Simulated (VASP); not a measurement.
Level of theory: rev-vdW-DF2, VASP's PBE PAW potentials (set 64) (plane waves; VASP).

Input for VASP

KPOINTS:
```
k-points along high-symmetry lines
10
Line-mode
Reciprocal
  0.000000   0.000000   0.000000 ! GAMMA
  0.000000   0.500000   0.000000 ! X

  0.000000   0.500000   0.000000 ! X
  0.500000   0.500000   0.000000 ! M

  0.500000   0.500000   0.000000 ! M
  0.000000   0.000000   0.000000 ! GAMMA

  0.000000   0.000000   0.000000 ! GAMMA
  0.000000   0.000000   0.500000 ! Z

  0.000000   0.000000   0.500000 ! Z
  0.000000   0.500000   0.500000 ! R

  0.000000   0.500000   0.500000 ! R
  0.500000   0.500000   0.500000 ! A

  0.500000   0.500000   0.500000 ! A
  0.000000   0.000000   0.500000 ! Z

  0.000000   0.500000   0.000000 ! X
  0.000000   0.500000   0.500000 ! R

  0.500000   0.500000   0.000000 ! M
  0.500000   0.500000   0.500000 ! A
```

INCAR:
```
! general
SYSTEM  =TiAl
PREC    =Accurate
ENCUT   =520
LREAL   =.False.
LASPH   =.True.
ICHARG  =11

! electronic loop
EDIFF   =1E-7
NELM    =100
ALGO    =Normal
LMAXMIX =4

! smearing
ISMEAR  =0
SIGMA   =0.05

! functional
GGA     =MK
LUSE_VDW=.True.
AGGAC   =0.0
PARAM1  =0.1234568
PARAM2  =0.7114
ZAB_VDW =-1.8867

! output
LWAVE   =.False.
LCHARG  =.False.
LORBIT  =11
```

### POSCAR
```
TiAl
1
    2.8123690224     0.0000000000     0.0000000000
    0.0000000000     2.8123690224     0.0000000000
    0.0000000000    -0.0000000000     4.0465103310
Ti Al
1 1
Direct
  0.0000000000   0.0000000000   0.0000000000
  0.5000000000   0.5000000000   0.5000000000
```

POTCAR, in this order: Ti_sv Al (PBE.64 set). Program: vasp_std. Read from the step before: CHGCAR.

What VASP printed:

OSZICAR:
```
       N       E                     dE             d eps       ncg     rms          rms(c)
DAV:   1     0.962743668265E+02    0.96274E+02   -0.76659E+03  1980   0.140E+03
DAV:   2    -0.254070664814E+01   -0.98815E+02   -0.95652E+02  2025   0.337E+02
DAV:   3    -0.869672168086E+01   -0.61560E+01   -0.59163E+01  3190   0.805E+01
DAV:   4    -0.888266066358E+01   -0.18594E+00   -0.18310E+00  2430   0.120E+01
DAV:   5    -0.889107913593E+01   -0.84185E-02   -0.84131E-02  2887   0.219E+00
DAV:   6    -0.889118909952E+01   -0.10996E-03   -0.10996E-03  2486   0.228E-01
DAV:   7    -0.889119321875E+01   -0.41192E-05   -0.41177E-05  2946   0.344E-02
DAV:   8    -0.889119328628E+01   -0.67535E-07   -0.68339E-07  2383   0.377E-03
   1 F= -.88911933E+01 E0= -.88889308E+01  d E =-.452498E-02
```

File OUTCAR:
```
 val. band max:        8.1554371870   @ k =   0.5000   0.5000   0.0000

 cond. band min:       8.1881392495   @ k =   0.0556   0.5000   0.0000



 k-point     1 :       0.0000    0.0000    0.0000
  band No.  band energies     occupation
      1     -48.0190      2.00000
      2     -24.5456      2.00000
      3     -24.0804      2.00000
      4     -24.0804      2.00000
      5      -0.6738      2.00000
      6       6.5264      2.00000
      7       7.5083      2.00000
      8       8.0780      1.97453
      9      10.5426      0.00000
     10      10.5426      0.00000
     11      11.7181      0.00000

 k-point     2 :       0.0000    0.0556    0.0000
  band No.  band energies     occupation
      1     -48.0171      2.00000
      2     -24.5438      2.00000
      3     -24.0958      2.00000
      4     -24.0791      2.00000
      5      -0.6126      2.00000
      6       6.5768      2.00000
      7       7.5329      2.00000
      8       8.0181      1.99991
      9      10.5530      0.00000
     10      10.6158      0.00000
     11      11.6564      0.00000

 k-point     3 :       0.0000    0.1111    0.0000
  band No.  band energies     occupation
      1     -48.0118      2.00000
      2     -24.5385      2.00000
      3     -24.1400      2.00000
      4     -24.0753      2.00000
      5      -0.4298      2.00000
      6       6.7197      2.00000
      7       7.5954      2.00000
      8       7.8576      2.00000
      9      10.5831      0.00000
     10      10.8202      0.00000
     11      11.4864      0.00000

 k-point     4 :       0.0000    0.1667    0.0000
  band No.  band energies     occupation
      1     -48.0036      2.00000
      2     -24.5305      2.00000
      3     -24.2073      2.00000
      4     -24.0695      2.00000
      5      -0.1285      2.00000
      6       6.9305      2.00000
      7       7.6365      2.00000
      8       7.6530      2.00000
      9      10.6296      0.00000
     10      11.1266      0.00000
...
```

The k-points lie only on lines through the zone, so the total energy, the Fermi level and the occupations of this step have no physical meaning. With the density held fixed, the stress isn't correct either. The printed "val. band max" and "cond. band min" only sort partly filled states by that Fermi level: their difference is not a band gap.

The compound is TiAl in the L1_0 structure. It was relaxed first. The electron count is odd and the run is not spin-polarised, which forces a metal.
